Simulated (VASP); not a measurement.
These are PBEsol GGA, VASP's PBE PAW potentials (set 64) (plane waves; VASP 6.6.1) values and carry that method's errors.

Input for VASP

POSCAR:
```
Yb
1.0
  0.0000000000   2.7196560282   2.7196560282
  2.6404427458   0.0000000000   2.7196560282
  2.6404427458   2.7196560282   0.0000000000
Yb
1
Direct
  0.0000000000   0.0000000000   0.0000000000
```

INCAR:
```
SYSTEM = Yb
PREC = Accurate
ENCUT = 480
EDIFF = 1E-7
NELM = 100
ALGO = Normal
LREAL = .FALSE.
LASPH = .TRUE.
ISMEAR = 0
SIGMA = 0.05
GGA = PS
LMAXMIX = 6
LWAVE = .FALSE.
LCHARG = .FALSE.
ISIF = 2
```

### KPOINTS
```
Automatic mesh
0
Gamma
8 8 8
0 0 0
```

POTCAR, in this order: Yb_2 (PBE.64 set). Program: vasp_std.

The resulting files:

File OSZICAR:
```
       N       E                     dE             d eps       ncg     rms          rms(c)
DAV:   1     0.233087934714E+01    0.23309E+01   -0.42275E+03   984   0.818E+02
DAV:   2    -0.171591103551E+01   -0.40468E+01   -0.39808E+01  1160   0.482E+01
DAV:   3    -0.173955844511E+01   -0.23647E-01   -0.23611E-01  1280   0.419E+00
DAV:   4    -0.173962873063E+01   -0.70286E-04   -0.70281E-04  1360   0.185E-01
DAV:   5    -0.173962875064E+01   -0.20007E-07   -0.19873E-07  1288   0.355E-03    0.779E+00
DAV:   6    -0.174709899144E+01   -0.74702E-02   -0.89398E-04  1240   0.289E-01    0.467E+00
DAV:   7    -0.175151058141E+01   -0.44116E-02   -0.21093E-03  1208   0.451E-01    0.399E-02
DAV:   8    -0.175149528819E+01    0.15293E-04   -0.51773E-05  1136   0.711E-02    0.182E-02
DAV:   9    -0.175149530842E+01   -0.20227E-07   -0.66299E-06  1352   0.243E-02    0.312E-03
DAV:  10    -0.175149467505E+01    0.63337E-06   -0.18210E-06   976   0.107E-02    0.298E-03
DAV:  11    -0.175149471191E+01   -0.36861E-07   -0.10242E-07   896   0.275E-03
   1 F= -.17514947E+01 E0= -.17510769E+01  d E =-.835664E-03
```

### OUTCAR
```
------------------------ aborting loop because EDIFF is reached ----------------------------------------
  FORCE on cell =-STRESS in cart. coord.  units (eV):
  Direction    XX          YY          ZZ          XY          YZ          ZX
  --------------------------------------------------------------------------------------
  Total       -0.1746274     -0.2498215     -0.2498215     -0.0000000      0.0000000      0.0000000
  in kB       -7.1628917    -10.2472093    -10.2472093     -0.0000000      0.0000000      0.0000000
  external PRESSURE =      -9.2191034 kB  Pullay stress =       0.0000000 kB
  volume of cell :       39.06
      direct lattice vectors                 reciprocal lattice vectors
     0.000000000  2.719656028  2.719656028    -0.189362182  0.183846779  0.183846779
     2.640442746  0.000000000  2.719656028     0.189362182 -0.183846779  0.183846779
     2.640442746  2.719656028  0.000000000     0.189362182  0.183846779 -0.183846779
 POSITION                                       TOTAL-FORCE (eV/Angst)
 -----------------------------------------------------------------------------------
      0.00000      0.00000      0.00000         0.000000      0.000000     -0.000000
 -----------------------------------------------------------------------------------
    total drift:                               -0.000000     -0.000000     -0.000000
  FREE ENERGIE OF THE ION-ELECTRON SYSTEM (eV)
  ---------------------------------------------------
  free  energy   TOTEN  =        -1.7514947119 eV

  energy  without entropy=       -1.7506590479  energy(sigma->0) =       -1.75107688
```
(Selected blocks of OUTCAR.)

The 4f electrons are frozen in the core of the lanthanide potential, so the 4f levels are missing from the bands. Yb is divalent here, with a full 4f shell that carries no moment.

The crystal is Yb metal in the fcc structure, with the cell stretched on purpose by 3% along y and z, which makes it tetragonal.
